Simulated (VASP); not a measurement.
The cell holds one Ba (bcc) (110) slab, with vacuum along c, ions free to move until forces fall under 0.03 eV/Å, no reconstruction beyond this cell, dipole correction on.

Consider the following.

```
CELL_PARAMETERS angstrom
      4.35366     0.00000     0.00000
     -1.45122     4.10467     0.00000
      0.00000     0.00000    29.24042
ATOMIC_POSITIONS crystal
  Ba 0.75000 0.25000 0.31875
  Ba 0.25000 0.75000 0.43811
  Ba 0.75000 0.25000 0.56189
  Ba 0.25000 0.75000 0.68125
```

All values below come from PBE GGA, VASP's PBE PAW potentials (set 64) (plane waves; VASP). Settings: 400 eV cut-off, 7×7×1 Γ-centred mesh, first-order Methfessel-Paxton smearing of 0.10 eV, potentials Ba_sv.

Slab and bulk use different k-meshes, so the surface energy is good to a few per cent at best. Unless said otherwise, spin-orbit coupling is left out, though it shifts the bands of the heavy elements here.

### Question
Predict its surface energy, work function, band gap (on the k-mesh).

### Answer

```json
{
  "surface_energy": "0.31 J/m^2",
  "work_function": "2.40 eV",
  "band gap (on the k-mesh)": "none (metal, semimetal or under 0.01 eV)"
}
```

The cell is a thin slab with vacuum, built from Ba (bcc): (110) face.
